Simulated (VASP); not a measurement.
# Y3SnPb (Pm-3m) in VASP: relaxation of cell and atoms with r2SCAN

Aim: the relaxation of cell and atoms of Y3SnPb with r2SCAN.

Everything below comes from runs of VASP 6.6.1. Logs are shortened: lines on timing, memory, paths and dates and some standing lists are left out, and cuts for length are marked.

## 1. The cell of the first run

It takes space group Pm-3m (No. 221, cubic). Conventional cell: a = 5.560 Å, b = 5.560 Å, c = 5.560 Å, α = 90.00°, β = 90.00°, γ = 90.00°. Pb (site symmetry m-3m) has 12 Y at 3.93 Å and 8 Sn at 4.82 Å within 5.2 Å. Sn (site symmetry m-3m) has 6 Y at 2.78 Å within 3.7 Å. Y (site symmetry 4/mmm) has 2 Sn at 2.78 Å within 3.7 Å.

## 2. Relaxation of cell and atoms, r2SCAN

Input file POSCAR:

```
Y3SnPb
1.0
    5.5600000000      0.0000000000      0.0000000000
    0.0000000000      5.5600000000      0.0000000000
    0.0000000000      0.0000000000      5.5600000000
Pb Sn Y
1 1 3
Direct
    0.0000000000      0.0000000000      0.0000000000
    0.5000000000      0.5000000000      0.5000000000
    0.5000000000      0.5000000000      0.0000000000
    0.0000000000      0.5000000000      0.5000000000
    0.5000000000      0.0000000000      0.5000000000
```

Input file INCAR.step1:

```
SYSTEM = Y3SnPb
PREC     = Accurate       ! precision mode
ENCUT    = 600            ! plane-wave cutoff, eV
ISMEAR   = 1              ! smearing method
SIGMA    = 0.1            ! smearing width, eV
LREAL    = .FALSE.        ! projectors in reciprocal space
LASPH    = .TRUE.         ! aspherical terms in the spheres
NELM     = 100            ! most SCF steps
GGA      = PE             ! functional
ALGO     = Normal         ! electronic algorithm
EDIFF    = 1E-4           ! SCF threshold, eV
LWAVE    = .TRUE.         ! write WAVECAR
LCHARG   = .FALSE.        ! write CHGCAR
```

Input file INCAR.step2:

```
SYSTEM = Y3SnPb
PREC     = Accurate       ! precision mode
ENCUT    = 600            ! plane-wave cutoff, eV
EDIFF    = 1E-6           ! SCF threshold, eV
ISMEAR   = 1              ! smearing method
SIGMA    = 0.1            ! smearing width, eV
LREAL    = .FALSE.        ! projectors in reciprocal space
LASPH    = .TRUE.         ! aspherical terms in the spheres
NELM     = 100            ! most SCF steps
ALGO     = Normal         ! electronic algorithm
ISIF     = 3              ! what is computed and relaxed
LWAVE    = .FALSE.        ! write WAVECAR
LCHARG   = .FALSE.        ! write CHGCAR
METAGGA  = R2SCAN         ! meta-GGA
LMIXTAU  = .TRUE.       
IBRION   = 2              ! ionic algorithm
NSW      = 80             ! ionic steps
EDIFFG   = -0.03          ! ionic threshold
ISTART   = 1
```

Input file KPOINTS:

```
regular mesh
0
G
  4 4 4
  0 0 0
```

Potentials or basis: VASP PAW PBE potentials, release 64 (Pb_d, Sn_d, Y_sv).

Run with:

```bash
> cat potpaw_PBE.64/Pb_d/POTCAR potpaw_PBE.64/Sn_d/POTCAR potpaw_PBE.64/Y_sv/POTCAR > POTCAR
> cp INCAR.step1 INCAR
> mpirun -np 1 vasp_std > vasp.out
> cp INCAR.step2 INCAR
> mpirun -np 1 vasp_std > vasp.out
```

OUTCAR:

```text
SYSTEM = Y3SnPb
   PREC = Accurate
   ENCUT = 600
   EDIFF = 1E-6
   ISMEAR = 1
   LREAL = .FALSE.
   LASPH = .TRUE.
   NELM = 100
   ISIF = 3
   METAGGA = R2SCAN
   IBRION = 2
   NSW = 80
   EDIFFG = -0.03
   ISTART = 1

 ion  position               nearest neighbor table
   1  0.000  0.000  0.000-   3 3.93   4 3.93   5 3.93   4 3.93   5 3.93   3 3.93   4 3.93   4 3.93
                             3 3.93   5 3.93   5 3.93   3 3.93
   2  0.500  0.500  0.500-   3 2.78   4 2.78   5 2.78   3 2.78   5 2.78   4 2.78
   3  0.500  0.500  0.000-   2 2.78   2 2.78   4 3.93   5 3.93   1 3.93   4 3.93   5 3.93   1 3.93
                             5 3.93   5 3.93   1 3.93   4 3.93   4 3.93   1 3.93
   4  0.000  0.500  0.500-   2 2.78   2 2.78   3 3.93   5 3.93   1 3.93   3 3.93   1 3.93   5 3.93
                             1 3.93   1 3.93   3 3.93   5 3.93   3 3.93   5 3.93
   5  0.500  0.000  0.500-   2 2.78   2 2.78   3 3.93   4 3.93   1 3.93   3 3.93   1 3.93   3 3.93
                             4 3.93   3 3.93   1 3.93   4 3.93   1 3.93   4 3.93

  LATTYP: Found a simple cubic cell.
 ALAT       =     5.5600000000

  Lattice vectors:

 A1 = (   5.5600000000,   0.0000000000,   0.0000000000)
 A2 = (   0.0000000000,   5.5600000000,   0.0000000000)
 A3 = (   0.0000000000,   0.0000000000,   5.5600000000)

Analysis of symmetry for initial positions (statically):
=====================================================================
 Subroutine PRICEL returns:
 Original cell was already a primitive cell.

 Routine SETGRP: Setting up the symmetry group for a
 simple cubic supercell.

 Subroutine GETGRP returns: Found 48 space group operations
 (whereof 48 operations were pure point group operations)
 out of a pool of 48 trial point group operations.

The static configuration has the point symmetry O_h .

Analysis of symmetry for dynamics (positions and initial velocities):
=====================================================================
 Subroutine PRICEL returns:
 Original cell was already a primitive cell.

 Routine SETGRP: Setting up the symmetry group for a
 simple cubic supercell.

 Subroutine GETGRP returns: Found 48 space group operations
 (whereof 48 operations were pure point group operations)
 out of a pool of 48 trial point group operations.

The dynamic configuration has the point symmetry O_h .

 Subroutine INISYM returns: Found 48 space group operations
 (whereof 48 operations are pure point group operations),
 and found     1 'primitive' translations

----------------------------------------------------------------------------------------

                                     Primitive cell

  volume of cell :     171.8796

  direct lattice vectors                    reciprocal lattice vectors
     5.560000000  0.000000000  0.000000000     0.179856115  0.000000000  0.000000000
     0.000000000  5.560000000  0.000000000     0.000000000  0.179856115  0.000000000
     0.000000000  0.000000000  5.560000000     0.000000000  0.000000000  0.179856115

  length of vectors
     5.560000000  5.560000000  5.560000000     0.179856115  0.179856115  0.179856115

  position of ions in fractional coordinates (direct lattice)
     0.000000000  0.000000000  0.000000000
     0.500000000  0.500000000  0.500000000
     0.500000000  0.500000000  0.000000000
     0.000000000  0.500000000  0.500000000
     0.500000000  0.000000000  0.500000000

  ion indices of the primitive-cell ions
   primitive index   ion index
                 1           1
                 2           2
                 3           3
                 4           4
                 5           5

----------------------------------------------------------------------------------------

 KPOINTS: regular mesh

Automatic generation of k-mesh.
 Grid dimensions read from file:
 generate k-points for:    4    4    4

 Generating k-lattice:

  Cartesian coordinates                     Fractional coordinates (reciprocal lattice)
     0.044964029  0.000000000  0.000000000     0.250000000  0.000000000  0.000000000
     0.000000000  0.044964029  0.000000000     0.000000000  0.250000000  0.000000000
     0.000000000  0.000000000  0.044964029     0.000000000  0.000000000  0.250000000

  Length of vectors
     0.044964029  0.044964029  0.044964029

  Shift w.r.t. Gamma in fractional coordinates (k-lattice)
     0.000000000  0.000000000  0.000000000

 Subroutine IBZKPT returns following result:
 ===========================================

 Found     10 irreducible k-points:

 Following reciprocal coordinates:
            Coordinates               Weight
  0.000000  0.000000  0.000000      1.000000
  0.250000  0.000000  0.000000      6.000000
  0.500000  0.000000  0.000000      3.000000
  0.250000  0.250000  0.000000     12.000000
  0.500000  0.250000  0.000000     12.000000
  0.500000  0.500000  0.000000      3.000000
  0.250000  0.250000  0.250000      8.000000
  0.500000  0.250000  0.250000     12.000000
  0.500000  0.500000  0.250000      6.000000
  0.500000  0.500000  0.500000      1.000000
   k-points           NKPTS =     10   k-points in BZ     NKDIM =     10   number of bands    NBANDS=     36
   number of dos      NEDOS =    301   number of ions     NIONS =      5
   total plane-waves  NPLWV = 110592
   dimension x,y,z NGX =    48 NGY =   48 NGZ =   48
   dimension x,y,z NGXF=    96 NGYF=   96 NGZF=   96
   ions per type =               1   1   3
   NGX,Y,Z   is equivalent  to a cutoff of  14.35, 14.35, 14.35 a.u.
   NGXF,Y,Z  is equivalent  to a cutoff of  28.70, 28.70, 28.70 a.u.
 SYSTEM =  Y3SnPb
   PREC   = accura    normal or accurate (medium, high low for compatibility)
   ISTART =      1    job   : 0-new  1-cont  2-samecut
   ICHARG =      0    charge: 1-file 2-atom 10-const
   ISPIN  =      1    spin polarized calculation?
   LNONCOLLINEAR =      F non collinear calculations
   LSORBIT =      F    spin-orbit coupling
   LASPH  =      T    aspherical Exc in radial PAW
   ENCUT  =  600.0 eV  44.10 Ry    6.64 a.u.  11.10 11.10 11.10*2*pi/ulx,y,z
   NELM   =    100;   NELMIN=  2; NELMDL=  0     # of ELM steps
   EDIFF  = 0.1E-05   stopping-criterion for ELM
   LREAL  =      F    real-space projection
   EDIFFG = -.3E-01   stopping-criterion for IOM
   NSW    =     80    number of steps for IOM
   IBRION =      2    ionic relax: 0-MD 1-quasi-New 2-CG
   NFREE  =      1    steps in history (QN), initial steepest desc. (CG)
   ISIF   =      3    stress and relaxation
   ISYM   =      2    0-nonsym 1-usesym 2-fastsym
   POTIM  = 0.5000    time-step for ionic-motion
   TEBEG  =    0.0;   TEEND  =   0.0 temperature during run
   PSTRESS=    0.0 pullay stress
   NELECT =      61.0000    total number of electrons
   NUPDOWN=      -1.0000    fix difference up-down
   EMIN   =  10.00;   EMAX   =-10.00  energy-range for DOS
   EFERMI =   0.00;   METHOD = LEGACY
   ISMEAR =     1;   SIGMA  =   0.10  broadening in eV -4-tet -1-fermi 0-gaus
   EFERMI_NEDOS =   21; number of points for ismear=-14 and -15
   IALGO  =     38    algorithm
   IMIX   =      4    mixing-type and parameters
     AMIX     =   0.40;   BMIX     =  1.00
     AMIX_MAG =   1.60;   BMIX_MAG =  1.00
  volume/ion in A,a.u.               =      34.38       231.98
  Fermi-wavevector in a.u.,A,eV,Ry     =   1.159071  2.190326 18.278682  1.343445
  Thomas-Fermi vector in A             =   2.295667
   LORBIT       =      0    0 simple, 1 ext, 2 COOP (PROOUT), +10 PAW based schemes
   METAGGA = R2SCAN    functional components
   LHFCALC =     F    Hartree Fock is set to
   AEXX    =    0.0000 exact exchange contribution
   IVDW    =     0    specifies the selected vdW correction
   LEPSILON=     F    determine dielectric tensor
   LRPA    =     F    only Hartree local field effects (RPA)
 conjugate gradient relaxation of ions
 non-spin polarized calculation
 Methfessel and Paxton  Order N= 1 SIGMA  =   0.10
  energy-cutoff  :      600.00
  volume of cell :      171.88
 maximum number of plane-waves:      5832
 NGX is ok and might be reduce to    48
   NGX = 23   NGY = 23   NGZ = 23

--------------------------------------- Ionic step        1  -------------------------------------------

 number of electron      60.9999994 magnetization

 Free energy of the ion-electron system (eV)
  ---------------------------------------------------
  ext. energy  EPLUGINS =         0.00000000
  ---------------------------------------------------
  free energy    TOTEN  =      -142.69052067 eV

  energy without entropy =     -142.69127050  energy(sigma->0) =     -142.69077062

------------------------ aborting loop because EDIFF is reached ----------------------------------------

  FORCE on cell =-STRESS in cart. coord.  units (eV):
  Direction    XX          YY          ZZ          XY          YZ          ZX
  --------------------------------------------------------------------------------------
  -------------------------------------------------------------------------------------
  Total        2.2693472      2.2693472      2.2693472     -0.0000000     -0.0000000      0.0000000
  in kB       21.1537395     21.1537395     21.1537395     -0.0000000     -0.0000000      0.0000000
  external PRESSURE =      21.1537395 kB  Pullay stress =       0.0000000 kB
[... 63 lines left out ...]
  energy  without entropy=     -142.7272051873  energy(sigma->0) =     -142.72565763

--------------------------------------- Ionic step        3  -------------------------------------------

 number of electron      60.9999993 magnetization

 Free energy of the ion-electron system (eV)
  ---------------------------------------------------
  ext. energy  EPLUGINS =         0.00000000
  ---------------------------------------------------
  free energy    TOTEN  =      -142.73776476 eV

  energy without entropy =     -142.74030974  energy(sigma->0) =     -142.73861309

 E-fermi :   4.0182     XC(G=0):  -9.6333

 val. band max:        3.8998277272   @ k =   0.2500   0.2500   0.0000
 cond. band min:       4.0405681789   @ k =   0.2500   0.0000   0.0000
 fundamental gap:      0.1407404517
 Fermi energy:         4.0181683247

 k-point     1 :       0.0000    0.0000    0.0000
  band No.  band energies     occupation
      1     -41.2234      2.00000
      2     -41.2053      2.00000
      3     -41.2053      2.00000
      4     -20.6241      2.00000
      5     -20.6241      2.00000
      6     -20.6241      2.00000
[... 411 lines left out ...]
  FREE ENERGIE OF THE ION-ELECTRON SYSTEM (eV)
  ---------------------------------------------------
  free  energy   TOTEN  =      -142.7377647552 eV

  energy  without entropy=     -142.7403097446  energy(sigma->0) =     -142.73861309

 reached required accuracy - stopping structural energy minimisation
```

Wall time 30 min (1 thread of AMD EPYC 7R13, shared host); peak memory 0.45 GiB.

Results:

```yaml
Free_energy: -142.7378 eV
Relaxed_volume: 35.86 Å³/atom
Relaxed_cell: a = 5.639 Å, b = 5.639 Å, c = 5.639 Å, α = 90.00°, β = 90.00°, γ = 90.00°
Space_group_after_relaxing_to_0.1_Å: Pm-3m (No. 221)
Energy_gained_by_relaxing: 9.4 meV/atom
Ionic_steps: 3
Pressure_after_relaxing: 0.0 GPa
Band_gap_on_the_k_mesh: zero (an odd number of electrons rules out a gap without spin polarisation)
```

The path:
```csv
step,energy change (eV),largest force (eV/Å),pressure (GPa),volume (Å³)
1,0.0000,0.0000,2.12,171.88
2,-0.0344,0.0000,-0.98,183.42
3,-0.0472,0.0000,0.00,179.31
```

Final structure:
```
CELL_PARAMETERS angstrom
5.63899 0.00000 0.00000
0.00000 5.63899 0.00000
0.00000 0.00000 5.63899
ATOMIC_POSITIONS crystal
Pb 0.00000 0.00000 0.00000
Sn 0.50000 0.50000 0.50000
Y 0.50000 0.50000 0.00000
Y 0.00000 0.50000 0.50000
Y 0.50000 0.00000 0.50000
```

Caveat: the PAW data sets were made with another functional, which shifts forces and pressure a little; spin-orbit coupling is left out, which moves the levels of the heavy elements.

The gap in the log of VASP goes by the Fermi energy; the results here count the filled bands.